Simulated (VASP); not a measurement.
# C in VASP: a series of runs, part 3 of 3

VASP 6.6.1. Earlier steps stand in the parts before.

### 5 Single point, PBE+D3(BJ)

INCAR

```
PREC = Accurate
ENCUT = 520
EDIFF = 1E-6
ISMEAR = -1
SIGMA = 0.5817
LREAL = Auto
LASPH = T
NELM = 120
ALGO = Normal
ISIF = 2
LWAVE = F
LCHARG = F
GGA = PE
IVDW = 12
ISYM = -1
NBANDS = 61
GGA_COMPAT = F
```

KPOINTS

```
explicit points
1
Reciprocal
  0.25000000   0.25000000   0.25000000 1
```

POSCAR

```
C
1.0
    5.9111080000      0.1283830000     -0.2596240000
    0.1283830000      5.8482670000     -0.1913210000
   -0.2596240000     -0.1913210000      6.0554800000
C
22
Direct
    0.5566992798      0.5647001502      0.1791647386
    0.3289068728     -0.5109591835      0.5207861137
    0.4123143358      0.9317434368      1.5210904475
    0.1514093416      0.0503494302      0.9666439989
   -0.3933269252      0.2952465017      1.1239742756
   -0.0531535740      1.0849512048      0.6449125430
   -0.0436931982      0.6133089312      0.6068592540
    0.5501919359     -0.3384963759      0.5101484219
    0.1490041570      0.4524548713      0.6360435793
    1.1039020749      0.1959251946      0.7718656616
    1.0821239403      0.1973871953      1.1582698087
    0.1023155575      0.5562318587      1.1120891176
    0.4571964036      1.6929286855      0.9527454418
    0.7112700963      0.5384552242      0.6839808866
    0.1991888420      0.5447380693      0.8910842800
    0.2182418826      0.6596952278      1.3149438824
    0.2875133021     -0.0609168532      0.3010218315
   -0.0699355013     -0.3003203903      1.3632933257
    0.3645168013     -0.0557191073      0.0006039281
    0.6500156681      0.0322135038      1.5558518544
    0.7419745035      0.2759315135      0.5722480929
    0.4005933033      0.2463356724      1.0816280168
```

Run with:

```bash
> cat potpaw_PBE.64/C/POTCAR > POTCAR
> mpirun -np 1 vasp_std > vasp.out
```

Wall time 22 s (1 thread of Intel Xeon 6975P-C (Granite Rapids), shared host); peak memory 0.3 GiB.

The run converged. Its results:

```
Free energy                : -159.0869 eV
Pressure                   : -17.8 GPa
Largest force              : 7.602 eV/Å
Dispersion energy per atom : -0.146 eV
```

Forces on the atoms (eV/Å):
```
C    1.474 -0.157 -1.745
C    1.744  4.602 -5.794
C    6.867 -0.975 -1.541
C   -1.357  5.277 -2.733
C    2.678  5.640  1.886
C   -6.217  2.308 -2.669
C   -3.407 -1.391 -3.080
C   -3.716 -3.304  1.795
C   -0.327  1.091  6.477
C    0.045 -2.878 -1.227
C    1.911 -0.764  1.200
C    1.385 -2.053 -1.861
C   -1.840  0.143  3.301
C    2.551  0.136 -4.837
C    2.240  2.046  3.209
C   -3.973  0.471 -1.465
C   -0.505 -2.922  1.340
C    2.004 -0.747  2.472
C    2.279 -3.576  3.066
C   -0.373  5.578  0.876
C   -0.621 -4.064  2.002
C   -2.842 -4.459 -0.674
```

Stress tensor (GPa, compression positive):
```
 -4.70   6.59   4.71
  6.59 -32.58   4.87
  4.71   4.87 -16.04
```

Caveat: the atoms stand as in a frame of molecular dynamics.

### 6 Single point, PBE+D3(BJ)

INCAR

```
SYSTEM = C
ALGO     = Normal         ! electronic algorithm
EDIFF    = 1E-6           ! SCF threshold, eV
ENCUT    = 520            ! plane-wave cutoff, eV
GGA      = PE             ! functional
GGA_COMPAT= .FALSE.      
ISIF     = 2              ! what is computed and relaxed
ISMEAR   = -1             ! smearing method
ISYM     = -1           
IVDW     = 12             ! dispersion correction
LASPH    = .TRUE.         ! aspherical terms in the spheres
LCHARG   = .FALSE.        ! write CHGCAR
LREAL    = Auto         
LWAVE    = .FALSE.        ! write WAVECAR
NBANDS   = 61             ! bands
NELM     = 120            ! most SCF steps
PREC     = Accurate       ! precision mode
SIGMA    = 0.4188         ! smearing width, eV
```

KPOINTS is that of step 5.

POSCAR

```
C
1.0
    5.9111080000      0.1283830000     -0.2596240000
    0.1283830000      5.8482670000     -0.1913210000
   -0.2596240000     -0.1913210000      6.0554800000
C
22
Direct
    0.7571165089      0.5344565413      0.1299671333
    0.0668656322      0.6601684072      0.6023725622
    0.4690941707      0.7497717501      0.4335702844
    0.3571364910     -0.0262718686      0.8721016078
    0.5428211834      0.4351684174      0.2035746570
    1.1281740415      0.0522646861      0.4461047496
    0.8209158000      0.2067580512      0.5925691441
    0.4028580125      0.6478043946      0.6071637910
    0.0011085326      0.4114019735      0.6740812683
    0.0974563110      0.3007565135      0.4577496803
    0.3013908094      0.2102287172     -0.1087171527
    0.1551178609      0.7856895695      0.1435330038
    0.7014662543      0.7306826419      1.0212654337
    0.5023459344      0.5572585704      0.8064801350
    0.1298562985      0.5597026352      1.1194107948
   -0.0299330762      0.6991889341      0.3311224182
    0.2425014684      0.9236425896      0.2838504008
    1.2224706955      0.8799384580      0.6150527188
    0.5195305271      0.8447764366     -0.0413020824
    0.6494124446     -0.0712085774      0.4473358611
    0.6049003400      0.1359859896      0.4661761944
    0.3815394237      0.4227670430     -0.0469800900
```

Potentials or basis: VASP PAW PBE potentials, release 64 (C).

Run with:

```bash
> cat potpaw_PBE.64/C/POTCAR > POTCAR
> mpirun -np 1 vasp_std > vasp.out
```

Run time: 22 s. Hardware: 1 thread of Intel Xeon 6975P-C (Granite Rapids), shared host; peak memory 0.3 GiB.

Results (log left out):

```yaml
Free_energy: -159.1776 eV
Pressure: -1.5 GPa
Largest_force: 9.959 eV/Å
Dispersion_energy_per_atom: -0.145 eV
```

Forces in eV/Å, atoms in the order of the input:
```
C    0.960  0.632  3.755
C    0.371  1.474 -3.388
C    3.470  2.243 -2.445
C   -4.610  6.312 -4.115
C    1.463  0.641 -2.011
C    2.694  2.292  1.578
C    0.234  2.854  0.088
C   -1.240 -1.094  0.666
C    0.175 -2.580 -4.138
C   -1.408 -2.452  2.886
C    0.917 -1.703 -0.315
C   -5.388 -6.052 -3.650
C    0.073 -1.094 -0.520
C   -2.514  0.825  0.193
C   -0.317 -0.918 -1.216
C   -1.504 -3.247 -0.272
C    4.338  4.827  4.239
C   -2.602 -0.901  6.260
C    1.420 -1.399 -0.174
C   -1.811 -9.494 -1.524
C    3.645  9.138  1.547
C    1.634 -0.301  2.553
```

Stress tensor (GPa, compression positive):
```
-6.70 -4.62  0.00
-4.62  1.43  8.44
 0.00  8.44  0.79
```

Caveat: the atoms stand as in a frame of molecular dynamics.

### 7 The runs side by side

```tsv
task	cell	smearing	mended	pressure (GPa)	largest force (eV/Å)
molecular dynamics	as given, atomic positions A	fermi-dirac 0.5817 eV	-	-	-
single point	as given, atomic positions B	fermi-dirac 0.5817 eV	yes	22.1	14.49
single point	as given, atomic positions C	fermi-dirac 0.5817 eV	yes	2.5	13.18
single point	as given, atomic positions D	fermi-dirac 0.5817 eV	yes	-17.8	7.60
single point	as given, atomic positions E	fermi-dirac 0.4188 eV	yes	-1.5	9.96
```

Alike in all rows: level PBE+D3(BJ); potentials or basis VASP PAW PBE potentials, release 64 (C); no spin polarisation; k mesh 1 × 1 × 1, shifted; cutoff (eV) 520.

Caveats: some runs use coarse meshes; the atoms stand as in a frame of molecular dynamics (at least some runs).

Absolute energies hang on the potentials; compare differences alone.
